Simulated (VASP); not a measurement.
Level of theory: PBEsol GGA, VASP's PBE PAW potentials (set 64) (plane waves; VASP). For the alloy's cell: Run with 400 eV cut-off, 5×5×5 Γ-centred mesh, tetrahedra with Blöchl corrections, potentials Zn S Cd.

| end member | E (eV/atom) | V (Å³/atom) | gap (eV) |
|---|---|---|---|
| CdS (zinc blende) | -3.4060 | 24.72 | 1.01 |
| ZnS (zinc blende) | -3.7936 | 19.20 | 2.09 |

An ordered cell with a fraction 0.75 of the second end member relaxes to

```cif
data_CdS4Zn3
_chemical_formula_sum 'Zn3 S4 Cd1'
_space_group_name_H-M_alt 'P-43m'
_space_group_IT_number 215
_space_group_name_Hall 'P -4 2 3'
_cell_length_a 5.47071
_cell_length_b 5.47071
_cell_length_c 5.47071
_cell_angle_alpha 90.000
_cell_angle_beta 90.000
_cell_angle_gamma 90.000
loop_
_atom_site_label
_atom_site_type_symbol
_atom_site_symmetry_multiplicity
_atom_site_Wyckoff_symbol
_atom_site_fract_x
_atom_site_fract_y
_atom_site_fract_z
_atom_site_occupancy
Zn1 Zn 3 d 0.00000 0.00000 0.50000 1
S1 S 4 e 0.76267 0.76267 0.76267 1
Cd1 Cd 1 b 0.50000 0.50000 0.50000 1
```

Task: Work out the deviation from a linear volume from the cell above, and estimate the mixing energy and the gap.

Result: Its energy is -3.6814 eV/atom, so the mixing energy is 15 meV/atom. The volume of 20.47 Å³/atom lies -0.6 % from the linear mean. The gap is 1.73 eV against a linear mean of 1.82 eV, a bowing parameter of 0.5 eV for this ordering.
